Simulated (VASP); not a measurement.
# BeB2 (Fm-3m) in VASP: a series of runs

BeB2 is run at these levels: PBEsol; tasks: single point.

All numbers are computed with VASP 6.6.1; they aren't measurements. Logs are shortened: lines on timing, memory, paths and dates and some standing lists are left out, and cuts for length are marked.

## 1. The cell of the first run

It takes space group Fm-3m (No. 225, cubic). The conventional cell has a = 4.333 Å, b = 4.333 Å, c = 4.333 Å, α = 90.00°, β = 90.00°, γ = 90.00°. Within 2.5 Å of Be (site symmetry m-3m) lie 8 B at 1.88 Å. B (site symmetry -43m) has 4 Be at 1.88 Å and 6 B at 2.17 Å within 2.5 Å.

## 2. Single point, PBEsol

INCAR reads:

```
PREC = Accurate
ENCUT = 520
EDIFF = 1E-7
ISMEAR = -1
SIGMA = 0.1
LREAL = F
LASPH = T
NELM = 60
ALGO = Normal
ISIF = 2
LWAVE = F
LCHARG = F
GGA = PS
NBANDS = 11
```

KPOINTS reads:

```
regular mesh
0
Gamma
  17 17 17
```

POSCAR reads:

```
BeB2
1.0
    0.0000000000      2.1663829432      2.1663829432
    2.1663829432      0.0000000000      2.1663829432
    2.1663829432      2.1663829432      0.0000000000
Be B
1 2
Direct
    0.0000000000      0.0000000000      0.0000000000
    0.2500000000      0.2500000000      0.2500000000
    0.7500000000      0.7500000000      0.7500000000
```

Potentials or basis: VASP PAW PBE potentials, release 64 (Be, B).

The run is started by

```bash
cat potpaw_PBE.64/Be/POTCAR potpaw_PBE.64/B/POTCAR > POTCAR
mpirun -np 1 vasp_std > vasp.out
```

OUTCAR:

```text
PREC = Accurate
   ENCUT = 520
   EDIFF = 1E-7
   ISMEAR = -1
   LREAL = F
   LASPH = T
   NELM = 60
   ISIF = 2
   GGA = PS

 ion  position               nearest neighbor table
   1  0.000  0.000  0.000-   3 1.88   3 1.88   3 1.88   2 1.88   2 1.88   2 1.88   3 1.88   2 1.88

   2  0.250  0.250  0.250-   1 1.88   1 1.88   1 1.88   1 1.88   3 2.17   3 2.17   3 2.17   3 2.17
                             3 2.17   3 2.17
   3  0.750  0.750  0.750-   1 1.88   1 1.88   1 1.88   1 1.88   2 2.17   2 2.17   2 2.17   2 2.17
                             2 2.17   2 2.17

  LATTYP: Found a face centered cubic cell.
 ALAT       =     4.3327658864

  Lattice vectors:

 A1 = (   0.0000000000,   2.1663829432,   2.1663829432)
 A2 = (   2.1663829432,   0.0000000000,   2.1663829432)
 A3 = (   2.1663829432,   2.1663829432,   0.0000000000)

Analysis of symmetry for initial positions (statically):
=====================================================================
 Subroutine PRICEL returns:
 Original cell was already a primitive cell.

 Routine SETGRP: Setting up the symmetry group for a
 face centered cubic supercell.

 Subroutine GETGRP returns: Found 48 space group operations
 (whereof 48 operations were pure point group operations)
 out of a pool of 48 trial point group operations.

The static configuration has the point symmetry O_h .

Analysis of symmetry for dynamics (positions and initial velocities):
=====================================================================
 Subroutine PRICEL returns:
 Original cell was already a primitive cell.

 Routine SETGRP: Setting up the symmetry group for a
 face centered cubic supercell.

 Subroutine GETGRP returns: Found 48 space group operations
 (whereof 48 operations were pure point group operations)
 out of a pool of 48 trial point group operations.

The dynamic configuration has the point symmetry O_h .

 Subroutine INISYM returns: Found 48 space group operations
 (whereof 48 operations are pure point group operations),
 and found     1 'primitive' translations

----------------------------------------------------------------------------------------

                                     Primitive cell

  volume of cell :      20.3346

  direct lattice vectors                    reciprocal lattice vectors
     0.000000000  2.166382943  2.166382943    -0.230799454  0.230799454  0.230799454
     2.166382943  0.000000000  2.166382943     0.230799454 -0.230799454  0.230799454
     2.166382943  2.166382943  0.000000000     0.230799454  0.230799454 -0.230799454

  length of vectors
     3.063728140  3.063728140  3.063728140     0.399756380  0.399756380  0.399756380

  position of ions in fractional coordinates (direct lattice)
     0.000000000  0.000000000  0.000000000
     0.250000000  0.250000000  0.250000000
     0.750000000  0.750000000  0.750000000

  ion indices of the primitive-cell ions
   primitive index   ion index
                 1           1
                 2           2
                 3           3

----------------------------------------------------------------------------------------

 KPOINTS: regular mesh

Automatic generation of k-mesh.
 Grid dimensions read from file:
 generate k-points for:   17   17   17

 Generating k-lattice:

  Cartesian coordinates                     Fractional coordinates (reciprocal lattice)
    -0.013576438  0.013576438  0.013576438     0.058823529  0.000000000  0.000000000
     0.013576438 -0.013576438  0.013576438     0.000000000  0.058823529  0.000000000
     0.013576438  0.013576438 -0.013576438     0.000000000  0.000000000  0.058823529

  Length of vectors
     0.023515081  0.023515081  0.023515081

  Shift w.r.t. Gamma in fractional coordinates (k-lattice)
     0.000000000  0.000000000  0.000000000

 Subroutine IBZKPT returns following result:
 ===========================================

 Found    165 irreducible k-points:

 Following reciprocal coordinates:
            Coordinates               Weight
  0.000000  0.000000  0.000000      1.000000
  0.058824  0.000000  0.000000      8.000000
  0.117647  0.000000  0.000000      8.000000
  0.176471  0.000000  0.000000      8.000000
  0.235294  0.000000  0.000000      8.000000
  0.294118  0.000000  0.000000      8.000000
[... 16 lines left out ...]
 -0.176471  0.058824  0.000000     24.000000
 -0.117647  0.058824  0.000000     24.000000
 [... further k-points ...]
   k-points           NKPTS =    165   k-points in BZ     NKDIM =    165   number of bands    NBANDS=     11
   number of dos      NEDOS =    301   number of ions     NIONS =      3
   total plane-waves  NPLWV =  13824
   dimension x,y,z NGX =    24 NGY =   24 NGZ =   24
   dimension x,y,z NGXF=    48 NGYF=   48 NGZF=   48
   ions per type =               1   2
   NGX,Y,Z   is equivalent  to a cutoff of  13.02, 13.02, 13.02 a.u.
   NGXF,Y,Z  is equivalent  to a cutoff of  26.05, 26.05, 26.05 a.u.
 SYSTEM =  unknown system
   PREC   = accura    normal or accurate (medium, high low for compatibility)
   ISTART =      0    job   : 0-new  1-cont  2-samecut
   ICHARG =      2    charge: 1-file 2-atom 10-const
   ISPIN  =      1    spin polarized calculation?
   LNONCOLLINEAR =      F non collinear calculations
   LSORBIT =      F    spin-orbit coupling
   LASPH  =      T    aspherical Exc in radial PAW
   ENCUT  =  520.0 eV  38.22 Ry    6.18 a.u.   5.70  5.70  5.70*2*pi/ulx,y,z
   NELM   =     60;   NELMIN=  2; NELMDL= -5     # of ELM steps
   EDIFF  = 0.1E-06   stopping-criterion for ELM
   LREAL  =      F    real-space projection
   EDIFFG = 0.1E-05   stopping-criterion for IOM
   NSW    =      0    number of steps for IOM
   IBRION =     -1    ionic relax: 0-MD 1-quasi-New 2-CG
   NFREE  =      0    steps in history (QN), initial steepest desc. (CG)
   ISIF   =      2    stress and relaxation
   ISYM   =      2    0-nonsym 1-usesym 2-fastsym
   POTIM  = 0.5000    time-step for ionic-motion
   TEBEG  =    0.0;   TEEND  =   0.0 temperature during run
   PSTRESS=    0.0 pullay stress
   NELECT =       8.0000    total number of electrons
   NUPDOWN=      -1.0000    fix difference up-down
   EMIN   =  10.00;   EMAX   =-10.00  energy-range for DOS
   EFERMI =   0.00;   METHOD = LEGACY
   ISMEAR =    -1;   SIGMA  =   0.10  broadening in eV -4-tet -1-fermi 0-gaus
   EFERMI_NEDOS =   21; number of points for ismear=-14 and -15
   IALGO  =     38    algorithm
   IMIX   =      4    mixing-type and parameters
     AMIX     =   0.40;   BMIX     =  1.00
     AMIX_MAG =   1.60;   BMIX_MAG =  1.00
  volume/ion in A,a.u.               =       6.78        45.74
  Fermi-wavevector in a.u.,A,eV,Ry     =   1.199572  2.266862 19.578411  1.438973
  Thomas-Fermi vector in A             =   2.335431
   LORBIT       =      0    0 simple, 1 ext, 2 COOP (PROOUT), +10 PAW based schemes
   GGA     = PS    functional components
   LHFCALC =     F    Hartree Fock is set to
   AEXX    =    0.0000 exact exchange contribution
   IVDW    =     0    specifies the selected vdW correction
   LEPSILON=     F    determine dielectric tensor
   LRPA    =     F    only Hartree local field effects (RPA)
 non-spin polarized calculation
  energy-cutoff  :      520.00
  volume of cell :       20.33
 maximum number of plane-waves:       560
   NGX = 11   NGY = 11   NGZ = 11

 number of electron       8.0000000 magnetization

 Free energy of the ion-electron system (eV)
  ---------------------------------------------------
  ext. energy  EPLUGINS =         0.00000000
  ---------------------------------------------------
  free energy    TOTEN  =       -16.02583527 eV

  energy without entropy =      -16.00548470  energy(sigma->0) =      -16.01565998

 E-fermi :   7.6294     XC(G=0): -11.8837

 val. band max:        7.5978880956   @ k =   0.0588   0.0588   0.0000
 cond. band min:       7.6563862249   @ k =   0.2941   0.1765   0.0588
 fundamental gap:      0.0584981293
 Fermi energy:         7.6293515664

 k-point     1 :       0.0000    0.0000    0.0000
  band No.  band energies     occupation
      1      -7.4025      2.00000
      2       7.6652      0.82246
      3       7.6652      0.82246
      4       7.6652      0.82246
      5      11.5012      0.00000
      6      11.5012      0.00000
      7      11.5012      0.00000
      8      14.8212      0.00000
      9      16.7793      0.00000
     10      16.7793      0.00000
     11      16.7793      0.00000

 k-point     2 :       0.0588    0.0000    0.0000
  band No.  band energies     occupation
      1      -7.3396      2.00000
      2       7.0833      1.99153
      3       7.5910      1.18924
      4       7.5910      1.18924
      5      11.5336      0.00000
      6      11.5336      0.00000
      7      11.8844      0.00000
      8      14.9410      0.00000
      9      16.6799      0.00000
     10      16.6799      0.00000
     11      16.8409      0.00000

 k-point     3 :       0.1176    0.0000    0.0000
  band No.  band energies     occupation
      1      -7.1510      2.00000
      2       5.8242      2.00000
      3       7.4071      1.80457
      4       7.4071      1.80457
      5      11.5301      0.00000
      6      11.5301      0.00000
      7      12.5290      0.00000
      8      15.1817      0.00000
      9      16.5914      0.00000
     10      16.5914      0.00000
     11      17.1719      0.00000
[... 267 lines left out ...]
 k-point    23 :      -0.1765    0.0588    0.0000
  band No.  band energies     occupation
      1      -6.6487      2.00000
      2       3.9025      2.00000
      3       6.1075      2.00000
      4       7.9333      0.09132
      5      10.2485      0.00000
      6      11.9091      0.00000
      7      13.2715      0.00000
      8      15.4258      0.00000
      9      16.4302      0.00000
     10      17.3516      0.00000
     11      18.9562      0.00000

 k-point    24 :      -0.1176    0.0588    0.0000
  band No.  band energies     occupation
      1      -7.0043      2.00000
      2       5.3559      2.00000
      3       6.4025      1.99999
      4       7.9748      0.06126
      5      10.7008      0.00000
      6      12.1551      0.00000
      7      12.8317      0.00000
      8      15.3665      0.00000
      9      16.1270      0.00000
     10      16.7370      0.00000
     11      17.9967      0.00000

 [... further k-points ...]
[... 5 lines left out ...]
  --------------------------------------------------------------------------------------
  -------------------------------------------------------------------------------------
  Total        0.5362647      0.5362647      0.5362647     -0.0000000      0.0000000      0.0000000
  in kB       42.2526638     42.2526638     42.2526638     -0.0000000      0.0000000      0.0000000
  external PRESSURE =      42.2526638 kB  Pullay stress =       0.0000000 kB

 VOLUME and BASIS-vectors are now :
 -----------------------------------------------------------------------------
  energy-cutoff  :      520.00
  volume of cell :       20.33
      direct lattice vectors                 reciprocal lattice vectors
     0.000000000  2.166382943  2.166382943    -0.230799454  0.230799454  0.230799454
     2.166382943  0.000000000  2.166382943     0.230799454 -0.230799454  0.230799454
     2.166382943  2.166382943  0.000000000     0.230799454  0.230799454 -0.230799454

 POSITION                                       TOTAL-FORCE (eV/Angst)
 -----------------------------------------------------------------------------------
      0.00000      0.00000      0.00000         0.000000      0.000000      0.000000
      1.08319      1.08319      1.08319         0.000000     -0.000000      0.000000
      3.24957      3.24957      3.24957        -0.000000      0.000000     -0.000000
 -----------------------------------------------------------------------------------
    total drift:                                0.000000      0.000000      0.000000

  FREE ENERGIE OF THE ION-ELECTRON SYSTEM (eV)
  ---------------------------------------------------
  free  energy   TOTEN  =       -16.0258352656 eV

  energy  without entropy=      -16.0054846983  energy(sigma->0) =      -16.01565998
```

Wall time 15 s (1 thread of Intel Xeon Platinum 8488C (Sapphire Rapids), shared host); peak memory 0.16 GiB.

What came out:

| Property | Result |
| --- | --- |
| Free energy | -16.0258 eV |
| Pressure | 4.2 GPa |
| Band gap on the k mesh | zero (band 4 reaches 8.61 eV, above the bottom of band 5 at 6.27 eV) |

Levels at points of the mesh, in eV from the Fermi level:
| k point | band 1 | band 2 | band 3 | band 4 | band 5 | band 6 | band 7 | band 8 | band 9 |
| --- | --- | --- | --- | --- | --- | --- | --- | --- | --- |
| (0.00, 0.00, 0.00) | -15.03 | 0.04 | 0.04 | 0.04 | 3.87 | 3.87 | 3.87 | 7.19 | 9.15 |

Caveat: the PAW data sets were made with another functional, which shifts forces and pressure a little.

[end of part 1 of 2]
